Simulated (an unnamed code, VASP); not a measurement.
# Cross-check of B49H50CN50 (BN(111) slab, H on both faces) between VASP and the unnamed code

One calculation is typed for both programs; each brings its own data sets. How far apart do they land? Of the first pair: The structure shown is the start of the unnamed-code relaxation below; VASP solves that cell, so the two are compared at the walk's first step.

Calculated with the unnamed code; plane waves, with VASP 6.6.1 beside it; LDA.

### 1. The starting structure

The cell holds 150 atoms: 1 C, 50 N, 49 B and 50 H. Its edges and angles: a = 12.784 Å, b = 12.784 Å, c = 16.820 Å, α = 90.0°, β = 90.0°, γ = 60.0°. It derives from BN (zinc-blende). As first built, before any earlier steps moved the atoms or strained the cell (in the runner's words): zinc-blende BN (a = 3.616 A), (111) slab of 4 atomic planes, 5 x 5 surface cells, H on the broken bonds of both faces; displaced by a Gaussian of 0.02 A. Vacuum lies along c. Nearest the centre at fractional (0.133, 0.134, 0.450): C1 at 0.00 Å, N3 at 1.49 Å, N14 at 1.57 Å, N4 at 1.57 Å, N12 at 1.57 Å, H113 at 2.15 Å, H103 at 2.15 Å, H111 at 2.15 Å.

### 2. The unnamed code: relaxation, LDA

The unnamed code runs on its default PAW (the set named soft_2) files.

The two programs are compared at the cell with which this relaxation starts, whose forces are those of its first step.

input.yaml reads:

```yaml
crystal:
  lattice:
    - [12.78449, 0.0, 0.0]
    - [6.39225, 11.07169, 0.0]
    - [0.0, 0.0, 16.81962]
  atoms:
    - { symbol: C, position: [0.13319, 0.1337, 0.45037] }
    - { symbol: "N", position: [0.99987, 0.00036, 0.4186] }
    - { symbol: B, position: [0.06654, 0.06702, 0.57156] }
    - { symbol: "N", position: [0.1332, 0.13369, 0.53901] }
    - { symbol: B, position: [0.13319, 0.3337, 0.45039] }
    - { symbol: "N", position: [0.99987, 0.20036, 0.41862] }
    - { symbol: B, position: [0.06652, 0.26703, 0.57158] }
    - { symbol: "N", position: [0.13319, 0.3337, 0.53903] }
    - { symbol: B, position: [0.13319, 0.53369, 0.45037] }
    - { symbol: "N", position: [0.99986, 0.40036, 0.41863] }
    - { symbol: B, position: [0.06652, 0.46704, 0.57158] }
    - { symbol: "N", position: [0.1332, 0.53369, 0.53901] }
    - { symbol: B, position: [0.1332, 0.73369, 0.45035] }
    - { symbol: "N", position: [0.99986, 0.60036, 0.41862] }
    - { symbol: B, position: [0.06653, 0.66704, 0.57156] }
    - { symbol: "N", position: [0.1332, 0.73369, 0.53899] }
    - { symbol: B, position: [0.13321, 0.93369, 0.45035] }
    - { symbol: "N", position: [0.99987, 0.80035, 0.4186] }
    - { symbol: B, position: [0.06654, 0.86702, 0.57155] }
    - { symbol: "N", position: [0.13321, 0.93369, 0.539] }
    - { symbol: B, position: [0.33319, 0.1337, 0.45037] }
    - { symbol: "N", position: [0.19986, 0.00037, 0.41861] }
    - { symbol: B, position: [0.26653, 0.06703, 0.57156] }
    - { symbol: "N", position: [0.3332, 0.1337, 0.53901] }
    - { symbol: B, position: [0.33319, 0.3337, 0.45037] }
    - { symbol: "N", position: [0.19985, 0.20037, 0.41863] }
    - { symbol: B, position: [0.26654, 0.26703, 0.57157] }
    - { symbol: "N", position: [0.3332, 0.3337, 0.53901] }
    - { symbol: B, position: [0.3332, 0.53369, 0.45036] }
    - { symbol: "N", position: [0.19985, 0.40036, 0.41863] }
    - { symbol: B, position: [0.26653, 0.46703, 0.57157] }
    - { symbol: "N", position: [0.3332, 0.53369, 0.539] }
    - { symbol: B, position: [0.3332, 0.73369, 0.45035] }
    - { symbol: "N", position: [0.19987, 0.60035, 0.41861] }
    - { symbol: B, position: [0.26653, 0.66703, 0.57155] }
    - { symbol: "N", position: [0.3332, 0.73369, 0.53899] }
    - { symbol: B, position: [0.3332, 0.9337, 0.45036] }
    - { symbol: "N", position: [0.19987, 0.80036, 0.4186] }
    - { symbol: B, position: [0.26654, 0.86702, 0.57155] }
    - { symbol: "N", position: [0.3332, 0.9337, 0.539] }
    - { symbol: B, position: [0.5332, 0.1337, 0.45036] }
    - { symbol: "N", position: [0.39986, 0.00037, 0.41861] }
    - { symbol: B, position: [0.46654, 0.06703, 0.57156] }
    - { symbol: "N", position: [0.5332, 0.1337, 0.539] }
    - { symbol: B, position: [0.5332, 0.33369, 0.45036] }
    - { symbol: "N", position: [0.39986, 0.20037, 0.41861] }
    - { symbol: B, position: [0.46653, 0.26703, 0.57156] }
    - { symbol: "N", position: [0.5332, 0.33369, 0.539] }
    - { symbol: B, position: [0.5332, 0.53369, 0.45035] }
    - { symbol: "N", position: [0.39986, 0.40036, 0.41861] }
    - { symbol: B, position: [0.46654, 0.46702, 0.57155] }
    - { symbol: "N", position: [0.5332, 0.53369, 0.53899] }
    - { symbol: B, position: [0.5332, 0.7337, 0.45035] }
    - { symbol: "N", position: [0.39987, 0.60035, 0.4186] }
    - { symbol: B, position: [0.46653, 0.66703, 0.57155] }
    - { symbol: "N", position: [0.53319, 0.7337, 0.53899] }
    - { symbol: B, position: [0.53319, 0.9337, 0.45035] }
    - { symbol: "N", position: [0.39986, 0.80036, 0.4186] }
    - { symbol: B, position: [0.46653, 0.86703, 0.57155] }
    - { symbol: "N", position: [0.53319, 0.9337, 0.53899] }
    - { symbol: B, position: [0.7332, 0.13369, 0.45035] }
    - { symbol: "N", position: [0.59986, 0.00037, 0.4186] }
    - { symbol: B, position: [0.66654, 0.06702, 0.57155] }
    - { symbol: "N", position: [0.7332, 0.13369, 0.53899] }
    - { symbol: B, position: [0.7332, 0.33369, 0.45036] }
    - { symbol: "N", position: [0.59987, 0.20036, 0.4186] }
    - { symbol: B, position: [0.66653, 0.26701, 0.57156] }
    - { symbol: "N", position: [0.7332, 0.33369, 0.539] }
    - { symbol: B, position: [0.7332, 0.53369, 0.45037] }
    - { symbol: "N", position: [0.59987, 0.40036, 0.4186] }
    - { symbol: B, position: [0.66653, 0.46703, 0.57156] }
    - { symbol: "N", position: [0.73319, 0.5337, 0.53901] }
    - { symbol: B, position: [0.7332, 0.7337, 0.45036] }
    - { symbol: "N", position: [0.59987, 0.60036, 0.41861] }
    - { symbol: B, position: [0.66652, 0.66704, 0.57156] }
    - { symbol: "N", position: [0.73319, 0.7337, 0.539] }
    - { symbol: B, position: [0.7332, 0.93369, 0.45035] }
    - { symbol: "N", position: [0.59986, 0.80037, 0.4186] }
    - { symbol: B, position: [0.66653, 0.86704, 0.57155] }
    - { symbol: "N", position: [0.7332, 0.9337, 0.53899] }
    - { symbol: B, position: [0.93321, 0.13369, 0.45036] }
    - { symbol: "N", position: [0.79987, 0.00035, 0.41859] }
    - { symbol: B, position: [0.86654, 0.06702, 0.57155] }
    - { symbol: "N", position: [0.9332, 0.13369, 0.539] }
    - { symbol: B, position: [0.9332, 0.3337, 0.45038] }
    - { symbol: "N", position: [0.79987, 0.20036, 0.41861] }
    - { symbol: B, position: [0.86653, 0.26702, 0.57157] }
    - { symbol: "N", position: [0.93319, 0.3337, 0.53902] }
    - { symbol: B, position: [0.93319, 0.5337, 0.45037] }
    - { symbol: "N", position: [0.79987, 0.40036, 0.41862] }
    - { symbol: B, position: [0.86652, 0.46703, 0.57157] }
    - { symbol: "N", position: [0.93319, 0.5337, 0.53901] }
    - { symbol: B, position: [0.9332, 0.73369, 0.45036] }
    - { symbol: "N", position: [0.79986, 0.60036, 0.41861] }
    - { symbol: B, position: [0.86653, 0.66704, 0.57156] }
    - { symbol: "N", position: [0.9332, 0.7337, 0.539] }
    - { symbol: B, position: [0.93321, 0.93369, 0.45035] }
    - { symbol: "N", position: [0.79987, 0.80036, 0.4186] }
    - { symbol: B, position: [0.86653, 0.86703, 0.57155] }
    - { symbol: "N", position: [0.9332, 0.93369, 0.53899] }
    - { symbol: H, position: [0.99988, 0.00037, 0.35705] }
    - { symbol: H, position: [0.06654, 0.067, 0.64327] }
    - { symbol: H, position: [0.99987, 0.20039, 0.35707] }
    - { symbol: H, position: [0.06652, 0.26701, 0.64329] }
    - { symbol: H, position: [0.99986, 0.40036, 0.35708] }
    - { symbol: H, position: [0.06651, 0.46706, 0.64329] }
    - { symbol: H, position: [0.99986, 0.60034, 0.35706] }
    - { symbol: H, position: [0.06654, 0.66706, 0.64327] }
    - { symbol: H, position: [0.99988, 0.80034, 0.35705] }
    - { symbol: H, position: [0.06654, 0.86702, 0.64326] }
    - { symbol: H, position: [0.19985, 0.00039, 0.35706] }
    - { symbol: H, position: [0.26654, 0.06703, 0.64327] }
    - { symbol: H, position: [0.19983, 0.2004, 0.35707] }
    - { symbol: H, position: [0.26656, 0.26702, 0.64328] }
    - { symbol: H, position: [0.19983, 0.40036, 0.35707] }
    - { symbol: H, position: [0.26654, 0.46702, 0.64327] }
    - { symbol: H, position: [0.19986, 0.60034, 0.35706] }
    - { symbol: H, position: [0.26653, 0.66704, 0.64326] }
    - { symbol: H, position: [0.19987, 0.80036, 0.35705] }
    - { symbol: H, position: [0.26655, 0.86702, 0.64326] }
    - { symbol: H, position: [0.39984, 0.0004, 0.35705] }
    - { symbol: H, position: [0.46654, 0.06702, 0.64327] }
    - { symbol: H, position: [0.39983, 0.2004, 0.35706] }
    - { symbol: H, position: [0.46654, 0.26703, 0.64327] }
    - { symbol: H, position: [0.39985, 0.40035, 0.35706] }
    - { symbol: H, position: [0.46656, 0.46702, 0.64326] }
    - { symbol: H, position: [0.39988, 0.60034, 0.35705] }
    - { symbol: H, position: [0.46653, 0.66702, 0.64326] }
    - { symbol: H, position: [0.39986, 0.80038, 0.35705] }
    - { symbol: H, position: [0.46654, 0.86703, 0.64326] }
    - { symbol: H, position: [0.59985, 0.00037, 0.35704] }
    - { symbol: H, position: [0.66655, 0.06702, 0.64326] }
    - { symbol: H, position: [0.59987, 0.20037, 0.35705] }
    - { symbol: H, position: [0.66653, 0.267, 0.64326] }
    - { symbol: H, position: [0.59988, 0.40035, 0.35705] }
    - { symbol: H, position: [0.66651, 0.46703, 0.64327] }
    - { symbol: H, position: [0.59988, 0.60035, 0.35705] }
    - { symbol: H, position: [0.66651, 0.66705, 0.64327] }
    - { symbol: H, position: [0.59986, 0.80037, 0.35705] }
    - { symbol: H, position: [0.66653, 0.86705, 0.64326] }
    - { symbol: H, position: [0.79989, 0.00035, 0.35704] }
    - { symbol: H, position: [0.86653, 0.067, 0.64326] }
    - { symbol: H, position: [0.79989, 0.20036, 0.35705] }
    - { symbol: H, position: [0.86651, 0.26701, 0.64328] }
    - { symbol: H, position: [0.79989, 0.40034, 0.35707] }
    - { symbol: H, position: [0.8665, 0.46705, 0.64328] }
    - { symbol: H, position: [0.79988, 0.60034, 0.35706] }
    - { symbol: H, position: [0.86651, 0.66706, 0.64327] }
    - { symbol: H, position: [0.79987, 0.80034, 0.35705] }
    - { symbol: H, position: [0.86652, 0.86704, 0.64326] }
kpoints:
  mp_grid: { grid: [1, 1, 1] }
hamiltonian:
  xc: lda
scf:
  occupations: { method: fermi_dirac, width: 0.025 }
output:
  forces: true
  eigenvalues: true
relax:
  f_tol: 0.05
  max_steps: 90
```

The run is started by

```console
$ dft run input.yaml --threads 4 --pin off --max-ram 8192MiB --backend cpu --events-out ev --progress --plain --runs-dir out
```

Numbers of over 12 decimals in the logs are rounded to 6 here.

What it wrote:

```text
Engine: dft, aarch64-unknown-linux-gnu
Pseudopotentials: kind: paw
Pseudopotential: C, paw, valence charge 4, recommended cutoff 420 eV (normal), C.paw
Pseudopotential: N, paw, valence charge 5, recommended cutoff 420 eV (normal), N.paw
Pseudopotential: B, paw, valence charge 3, recommended cutoff 420 eV (normal), B.paw
Pseudopotential: H, paw, valence charge 1, recommended cutoff 420 eV (normal), H.paw
Functional definition: SPW92
  exchange = slater_x
  correlation = pw_c
Crystal: 150 atoms, lattice volume = 2380.748 Å³
Basis set: ecut = 420 eV, 46521 PW (Γ)
Bands: 376, of which v1, the nominal top of the filled ones, is band 226 counted from 1 (225 counted from 0)
Symmetry: 1 space group operations
Space group: P1 (ITA 1), of the structure as read, at distance tolerance 1.3e-4 Å
k-points: 1
Non-local potential: C, projectors of the file, l = 0: 2, l = 1: 2, l = 2: 1
Non-local potential: N, projectors of the file, l = 0: 2, l = 1: 2, l = 2: 1
Non-local potential: B, projectors of the file, l = 0: 2, l = 1: 2, l = 2: 1
Non-local potential: H, projectors of the file, l = 0: 2, l = 1: 1
PAW form: soft (Blöchl's): semilocal exchange-correlation on the pseudo side does not see the compensation charge
PAW frozen core: C, regenerated for the run's functional, and the local potential with it (the file was generated under x = pbe(κ = 0.804, μ = 0.219515), c = pbe(β = 0.066725))
PAW frozen core: N, regenerated for the run's functional, and the local potential with it (the file was generated under x = pbe(κ = 0.804, μ = 0.219515), c = pbe(β = 0.066725))
PAW frozen core: B, regenerated for the run's functional, and the local potential with it (the file was generated under x = pbe(κ = 0.804, μ = 0.219515), c = pbe(β = 0.066725))
PAW one-centre angular grid: C, 110 points (default); XC on 64 Gauss nodes
PAW one-centre angular grid: N, 110 points (default); XC on 64 Gauss nodes
PAW one-centre angular grid: B, 110 points (default); XC on 64 Gauss nodes
PAW one-centre angular grid: H, 110 points (default); XC on 64 Gauss nodes
Initial density: superposition of atomic densities (neutral atoms: chi_scale 0, normalization atom), corrected by the library's trained network
Initial wavefunctions: pseudopotential atomic-orbital guess
Functional: x = slater, c = lda
SCF iter   1: F=—  HF=-27173.917170 eV  |F-HF|=—  |Δ(HF+E_count)|=         —  Δρ=6.84e-3  dr2=3.29e0  ethr=1.77e-3  ⟨swp⟩=8.0  Hψ=2143  notcnv=0  defer=108
preconditioner: auto → LDOS  [insulator: Δε(μ)=2.162 eV  Ē_g=15.646 eV  σ=0.025 eV  W_gap=0.50  n_scr=340 (ndim 8)  ℏωp=16.2 eV  f_vac=0.580  D(μ)=20.00/eV (n_scr^D=72)  ε∞_Penn≈2.1  β→1.0]
SCF iter   2: F=—  HF=-27173.251501 eV  |F-HF|=—  |Δ(HF+E_count)|=   6.66e-1  Δρ=6.27e-3  dr2=1.27e0  ethr=7.30e-4  ⟨swp⟩=2.0  Hψ=610  notcnv=0  defer=144
SCF iter   3: F=—  HF=-27172.969503 eV  |F-HF|=—  |Δ(HF+E_count)|=   2.82e-1  Δρ=2.37e-3  dr2=2.26e-1  ethr=2.81e-4  ⟨swp⟩=2.0  Hψ=632  notcnv=0  defer=144
SCF iter   4: F=—  HF=-27172.917302 eV  |F-HF|=—  |Δ(HF+E_count)|=   5.22e-2  Δρ=5.61e-4  dr2=2.65e-2  ethr=5.01e-5  ⟨swp⟩=2.0  Hψ=464  notcnv=0  defer=144
SCF iter   5: F=—  HF=-27172.922619 eV  |F-HF|=—  |Δ(HF+E_count)|=   5.32e-3  Δρ=4.17e-4  dr2=1.24e-2  ethr=5.87e-6  ⟨swp⟩=3.0  Hψ=465  notcnv=0  defer=144
SCF iter   6: F=—  HF=-27172.930620 eV  |F-HF|=—  |Δ(HF+E_count)|=   8.00e-3  Δρ=2.88e-4  dr2=9.17e-3  ethr=2.75e-6  ⟨swp⟩=3.0  Hψ=465  notcnv=0  defer=144
SCF iter   7: F=—  HF=-27172.932912 eV  |F-HF|=—  |Δ(HF+E_count)|=   2.29e-3  Δρ=1.79e-4  dr2=6.41e-3  ethr=2.03e-6  ⟨swp⟩=3.0  Hψ=553  notcnv=0  defer=144
SCF iter   8: F=—  HF=-27172.933242 eV  |F-HF|=—  |Δ(HF+E_count)|=   3.30e-4  Δρ=1.61e-4  dr2=4.75e-3  ethr=1.42e-6  ⟨swp⟩=3.0  Hψ=409  notcnv=0  defer=144
SCF iter   9: F=—  HF=-27172.932992 eV  |F-HF|=—  |Δ(HF+E_count)|=   2.50e-4  Δρ=1.53e-4  dr2=2.07e-3  ethr=1.05e-6  ⟨swp⟩=3.0  Hψ=409  notcnv=0  defer=144
SCF iter  10: F=—  HF=-27172.932866 eV  |F-HF|=—  |Δ(HF+E_count)|=   1.26e-4  Δρ=1.01e-4  dr2=6.47e-4  ethr=4.58e-7  ⟨swp⟩=3.0  Hψ=370  notcnv=0  defer=144
SCF iter  11: F=—  HF=-27172.932916 eV  |F-HF|=—  |Δ(HF+E_count)|=   4.99e-5  Δρ=6.52e-5  dr2=1.83e-4  ethr=1.43e-7  ⟨swp⟩=2.0  Hψ=552  notcnv=0  defer=144
SCF iter  12: F=—  HF=-27172.932981 eV  |F-HF|=—  |Δ(HF+E_count)|=   6.52e-5  Δρ=3.77e-5  dr2=7.35e-5  ethr=4.06e-8  ⟨swp⟩=3.0  Hψ=427  notcnv=0  defer=144
SCF iter  13: F=-27172.933033 eV  HF=-27172.933025 eV  |F-HF|=7.23e-6  |Δ(HF+E_count)|=   4.41e-5  Δρ=2.30e-5  dr2=3.01e-5  ethr=1.39e-8  ⟨swp⟩=29.0  Hψ=3942  notcnv=0
SCF 1 converged in 13 iterations: F = -27172.933033 eV  dr2 = 3.01e-5
  greatest PAW one-centre occupation: 0.788 electrons in one spin orbital (limit 2), on the N atom at site 97 (counted from 0), in its partial waves of l = 0
[...]
- { symbol: N, position: [0.533116, 0.133677, 0.538726] }
    - { symbol: B, position: [0.533235, 0.333620, 0.449881] }
    - { symbol: N, position: [0.398341, 0.200132, 0.418374] }
    - { symbol: B, position: [0.466686, 0.267077, 0.571356] }
    - { symbol: N, position: [0.533211, 0.333669, 0.538610] }
    - { symbol: B, position: [0.533235, 0.533733, 0.449881] }
    - { symbol: N, position: [0.399645, 0.400142, 0.418165] }
    - { symbol: B, position: [0.466531, 0.467029, 0.571248] }
    - { symbol: N, position: [0.533211, 0.533708, 0.538610] }
    - { symbol: B, position: [0.533189, 0.733985, 0.450034] }
    - { symbol: N, position: [0.399645, 0.600800, 0.418165] }
    - { symbol: B, position: [0.466686, 0.666824, 0.571356] }
    - { symbol: N, position: [0.533116, 0.733795, 0.538727] }
    - { symbol: B, position: [0.533987, 0.933300, 0.450343] }
    - { symbol: N, position: [0.398342, 0.802114, 0.418374] }
    - { symbol: B, position: [0.467678, 0.866389, 0.571862] }
    - { symbol: N, position: [0.533445, 0.933571, 0.539032] }
    - { symbol: B, position: [0.733488, 0.133415, 0.450034] }
    - { symbol: N, position: [0.599749, 0.000346022, 0.418334] }
    - { symbol: B, position: [0.666583, 0.066925, 0.571323] }
    - { symbol: N, position: [0.733297, 0.133678, 0.538726] }
    - { symbol: B, position: [0.733571, 0.333509, 0.450100] }
    - { symbol: N, position: [0.599907, 0.200276, 0.418170] }
    - { symbol: B, position: [0.666327, 0.267078, 0.571356] }
    - { symbol: N, position: [0.733401, 0.333594, 0.538815] }
    - { symbol: B, position: [0.733488, 0.533686, 0.450034] }
    - { symbol: N, position: [0.600303, 0.400143, 0.418165] }
    - { symbol: B, position: [0.666326, 0.467183, 0.571356] }
    - { symbol: N, position: [0.733298, 0.533613, 0.538727] }
    - { symbol: B, position: [0.733242, 0.733738, 0.450032] }
    - { symbol: N, position: [0.599908, 0.600405, 0.418171] }
    - { symbol: B, position: [0.666583, 0.667080, 0.571324] }
    - { symbol: N, position: [0.733212, 0.733709, 0.538742] }
    - { symbol: B, position: [0.733242, 0.933607, 0.450031] }
    - { symbol: N, position: [0.599749, 0.800492, 0.418334] }
    - { symbol: B, position: [0.666974, 0.866807, 0.571508] }
    - { symbol: N, position: [0.733212, 0.933667, 0.538741] }
    - { symbol: B, position: [0.933416, 0.132045, 0.451257] }
    - { symbol: N, position: [0.799995, 0.000346841, 0.418334] }
    - { symbol: B, position: [0.865892, 0.066521, 0.571861] }
    - { symbol: N, position: [0.933310, 0.133472, 0.539490] }
    - { symbol: B, position: [0.933415, 0.335129, 0.451258] }
    - { symbol: N, position: [0.801616, 0.200133, 0.418374] }
    - { symbol: B, position: [0.865732, 0.267428, 0.571969] }
    - { symbol: N, position: [0.933310, 0.333806, 0.539491] }
    - { symbol: B, position: [0.932804, 0.534484, 0.450344] }
    - { symbol: N, position: [0.801617, 0.398839, 0.418375] }
    - { symbol: B, position: [0.865892, 0.468175, 0.571863] }
    - { symbol: N, position: [0.933075, 0.533942, 0.539033] }
    - { symbol: B, position: [0.933111, 0.733738, 0.450032] }
    - { symbol: N, position: [0.799996, 0.600246, 0.418335] }
    - { symbol: B, position: [0.866310, 0.667471, 0.571509] }
    - { symbol: N, position: [0.933169, 0.733709, 0.538742] }
    - { symbol: B, position: [0.932803, 0.933301, 0.450343] }
    - { symbol: N, position: [0.799865, 0.800361, 0.418252] }
    - { symbol: B, position: [0.866310, 0.866807, 0.571508] }
    - { symbol: N, position: [0.933074, 0.933572, 0.539032] }
    - { symbol: H, position: [1.000167, 0.000665863, 0.357222] }
    - { symbol: H, position: [0.069067, 0.069563, 0.642732] }
    - { symbol: H, position: [1.012176, 0.194209, 0.359108] }
    - { symbol: H, position: [0.069068, 0.261955, 0.642732] }
    - { symbol: H, position: [1.000168, 0.399756, 0.357223] }
    - { symbol: H, position: [0.066177, 0.467787, 0.643561] }
    - { symbol: H, position: [0.999683, 0.600093, 0.356763] }
    - { symbol: H, position: [0.066586, 0.667002, 0.643034] }
    - { symbol: H, position: [0.999682, 0.800810, 0.356762] }
    - { symbol: H, position: [0.066176, 0.866625, 0.643559] }
    - { symbol: H, position: [0.193710, 0.012674, 0.359108] }
    - { symbol: H, position: [0.261460, 0.069563, 0.642732] }
    - { symbol: H, position: [0.193708, 0.194208, 0.359108] }
    - { symbol: H, position: [0.266743, 0.267239, 0.643636] }
    - { symbol: H, position: [0.199151, 0.398722, 0.356760] }
    - { symbol: H, position: [0.266516, 0.467138, 0.643065] }
    - { symbol: H, position: [0.199642, 0.600471, 0.356599] }
    - { symbol: H, position: [0.266515, 0.666935, 0.643065] }
    - { symbol: H, position: [0.199152, 0.802712, 0.356759] }
    - { symbol: H, position: [0.266743, 0.866605, 0.643635] }
    - { symbol: H, position: [0.399257, 0.000666762, 0.357222] }
    - { symbol: H, position: [0.467290, 0.066673, 0.643559] }
    - { symbol: H, position: [0.398224, 0.199650, 0.356759] }
    - { symbol: H, position: [0.466641, 0.267011, 0.643065] }
[...]
- { symbol: H, position: [0.802216, 0.199650, 0.356759] }
    - { symbol: H, position: [0.866108, 0.267239, 0.643636] }
    - { symbol: H, position: [0.802217, 0.398723, 0.356760] }
    - { symbol: H, position: [0.866127, 0.467787, 0.643561] }
    - { symbol: H, position: [0.800316, 0.600093, 0.356763] }
    - { symbol: H, position: [0.866297, 0.667498, 0.643218] }
    - { symbol: H, position: [0.799865, 0.800359, 0.356689] }
    - { symbol: H, position: [0.866296, 0.866796, 0.643217] }
```

It took 2.9 min on 4 threads of Arm Neoverse V1, shared host; peak memory 2.6 GiB.

(Continued in part 2 of 2.)

[Lines on the potential files, build, host, timing and source positions are cut from VASP's logs without a mark.]

[Logs are printed without paths, hosts, clocks, repeated set-up lines and the standing remarks that a program may print on its own settings, such as how far it seeks lower states.]

[Hosts, paths, dates, database ids (printed as entryN), source tags and the programs' standing remarks are cut or masked in the printed files.]

[VASP runs that did not converge can be left out without a line of their own.]
